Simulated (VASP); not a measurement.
Computed with PBE GGA, VASP's PBE PAW potentials (set 64) (plane waves; VASP 6.6.1).

VASP input:

**KPOINTS**
```
Automatic mesh
0
G
  8 8 8
0 0 0
```

File POSCAR:
```
EuS
1.0
  0.0000000000   2.8938586429   2.8938586429
  2.9379275562  -0.0440689133   2.9379275562
  2.9379275562   2.9379275562  -0.0440689133
Eu S
1 1
Direct
  0.0000000000   0.0000000000   0.0000000000
  0.5000000000   0.5000000000   0.5000000000
```

**INCAR**
```
ALGO  =  Normal
EDIFF  =  1E-7
EDIFFG  =  -0.01
ENCUT  =  480
GGA  =  PE
IBRION  =  2
ISIF  =  2
ISMEAR  =  0
LASPH  =  .TRUE.
LCHARG  =  .FALSE.
LMAXMIX  =  6
LREAL  =  .FALSE.
LWAVE  =  .FALSE.
NELM  =  100
NSW  =  30
PREC  =  Accurate
SIGMA  =  0.05
SYSTEM  =  EuS
```

POTCAR, in this order: Eu_2 S (PBE.64 set). Program: vasp_std.

The run wrote:

**OSZICAR**
```
       N       E                     dE             d eps       ncg     rms          rms(c)
DAV:   1     0.703413355592E+02    0.70341E+02   -0.56102E+03  2146   0.105E+03
DAV:   2    -0.455560328791E+01   -0.74897E+02   -0.70925E+02  3172   0.291E+02
DAV:   3    -0.108059589575E+02   -0.62504E+01   -0.61462E+01  3403   0.655E+01
DAV:   4    -0.109111154165E+02   -0.10516E+00   -0.10498E+00  3350   0.732E+00
DAV:   5    -0.109128609332E+02   -0.17455E-02   -0.17445E-02  3407   0.916E-01    0.137E+01
DAV:   6    -0.106152630679E+02    0.29760E+00   -0.89744E-01  3388   0.566E+00    0.959E+00
DAV:   7    -0.106304406083E+02   -0.15178E-01   -0.17492E-01  3569   0.280E+00    0.312E+00
DAV:   8    -0.106329829546E+02   -0.25423E-02   -0.24103E-02  3314   0.106E+00    0.119E-01
DAV:   9    -0.106333565190E+02   -0.37356E-03   -0.77820E-04  2735   0.241E-01    0.120E-01
DAV:  10    -0.106336810873E+02   -0.32457E-03   -0.48885E-04  2783   0.167E-01    0.719E-02
DAV:  11    -0.106336702517E+02    0.10836E-04   -0.77587E-05  3414   0.579E-02    0.216E-02
DAV:  12    -0.106336711179E+02   -0.86618E-06   -0.31539E-06  2680   0.153E-02    0.112E-02
DAV:  13    -0.106336710944E+02    0.23511E-07   -0.85159E-07  3668   0.769E-03
   1 F= -.10633671E+02 E0= -.10633671E+02  d E =-.106337E+02
```

OUTCAR:
```
------------------------ aborting loop because EDIFF is reached ----------------------------------------
  FORCE on cell =-STRESS in cart. coord.  units (eV):
  Direction    XX          YY          ZZ          XY          YZ          ZX
  --------------------------------------------------------------------------------------
  Total       -0.0054893      0.0018451      0.0018451      0.0000000      0.2642283      0.0000000
  in kB       -0.1734482      0.0583001      0.0583001      0.0000000      8.3489994      0.0000000
  external PRESSURE =      -0.0189493 kB  Pullay stress =       0.0000000 kB
  volume of cell :       50.71
      direct lattice vectors                 reciprocal lattice vectors
     0.000000000  2.893858643  2.893858643    -0.170187995  0.172779690  0.172779690
     2.937927556 -0.044068913  2.937927556     0.170187995 -0.167672901  0.167672901
     2.937927556  2.937927556 -0.044068913     0.170187995  0.167672901 -0.167672901
  FREE ENERGIE OF THE ION-ELECTRON SYSTEM (eV)
  ---------------------------------------------------
  free  energy   TOTEN  =       -10.6336710944 eV

  energy  without entropy=      -10.6336710944  energy(sigma->0) =      -10.63367109

 reached required accuracy - stopping structural energy minimisation
```
(Selected blocks of OUTCAR.)

The 4f electrons are frozen in the core of the lanthanide potential, so 4f levels, which can set the real gap, and their magnetism are missing.

The compound is EuS in the rock salt structure. This cell was strained or had an atom moved on purpose.
